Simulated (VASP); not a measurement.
A convergence study with VASP on TiN (rock salt): one setting is varied, all else stays as given below, so the limit is that of these other settings.

```xyz
2
Lattice="0.0000 2.1200 2.1200 2.1200 0.0000 2.1200 2.1200 2.1200 0.0000" Properties=species:S:1:pos:R:3 pbc="T T T"
Ti     0.0000     0.0000     0.0000
N      2.1200     2.1200     2.1200
```

These are PBE GGA, VASP's PBE PAW potentials (set 64) (plane waves; VASP) values and carry that method's errors. The tightest run used: 700 eV cut-off, 25×25×25 Γ-centred mesh, first-order Methfessel-Paxton smearing of 0.10 eV, potentials Ti_sv N.

The settings run are 1×1×1 mesh; 2×2×2 mesh; 3×3×3 mesh; 4×4×4 mesh; 5×5×5 mesh; 6×6×6 mesh; 7×7×7 mesh; 8×8×8 mesh; 9×9×9 mesh; 10×10×10 mesh; 11×11×11 mesh; 12×12×12 mesh; 14×14×14 mesh; 15×15×15 mesh; 16×16×16 mesh; 17×17×17 mesh; 18×18×18 mesh; 19×19×19 mesh; 20×20×20 mesh; 21×21×21 mesh; 22×22×22 mesh; 23×23×23 mesh; 24×24×24 mesh; 25×25×25 mesh. From which on does the energy per atom stay within 0.01 eV/atom of the tightest run?

From 5×5×5 mesh on: it is off by 0.0056 there and by no more than 0.01 in any finer run, while 4×4×4 mesh is off by 0.0202.
| setting | E (eV/atom) | pressure (GPa) | irreducible k-points | difference judged (eV/atom) |
|---|---|---|---|---|
| 1×1×1 mesh | 0.1565 | 149.72 | 1 | 9.9773 |
| 2×2×2 mesh | -9.5105 | 7.07 | 3 | 0.3103 |
| 3×3×3 mesh | -9.7432 | 4.01 | 4 | 0.0776 |
| 4×4×4 mesh | -9.8005 | 2.37 | 8 | 0.0202 |
| 5×5×5 mesh | -9.8152 | 1.91 | 10 | 0.0056 |
| 6×6×6 mesh | -9.8259 | 1.54 | 16 | 0.0051 |
| 7×7×7 mesh | -9.8194 | 1.73 | 20 | 0.0014 |
| 8×8×8 mesh | -9.8136 | 1.91 | 29 | 0.0072 |
| 9×9×9 mesh | -9.8236 | 1.66 | 35 | 0.0028 |
| 10×10×10 mesh | -9.8215 | 1.67 | 47 | 0.0008 |
| 11×11×11 mesh | -9.8164 | 1.80 | 56 | 0.0044 |
| 12×12×12 mesh | -9.8213 | 1.70 | 72 | 0.0006 |
| 14×14×14 mesh | -9.8194 | 1.72 | 104 | 0.0013 |
| 15×15×15 mesh | -9.8209 | 1.69 | 120 | 0.0002 |
| 16×16×16 mesh | -9.8205 | 1.70 | 145 | 0.0003 |
| 17×17×17 mesh | -9.8210 | 1.68 | 165 | 0.0003 |
| 18×18×18 mesh | -9.8206 | 1.69 | 195 | 0.0001 |
| 19×19×19 mesh | -9.8208 | 1.69 | 220 | 0.0001 |
| 20×20×20 mesh | -9.8216 | 1.67 | 256 | 0.0008 |
| 21×21×21 mesh | -9.8202 | 1.71 | 286 | 0.0005 |
| 22×22×22 mesh | -9.8206 | 1.70 | 328 | 0.0002 |
| 23×23×23 mesh | -9.8213 | 1.68 | 364 | 0.0005 |
| 24×24×24 mesh | -9.8207 | 1.69 | 413 | 0.0001 |
| 25×25×25 mesh | -9.8208 | 1.69 | 455 | 0.0000 |

VASP warned of too few bands at 3×3×3 mesh.

Left out are rungs that failed or repeat a setting and relaxations that didn't move; long series are thinned to 24 rows.

The compound is TiN in the rock salt structure. The cell was not relaxed at this level. The electron count is odd and the run is not spin-polarised, which forces a metal.
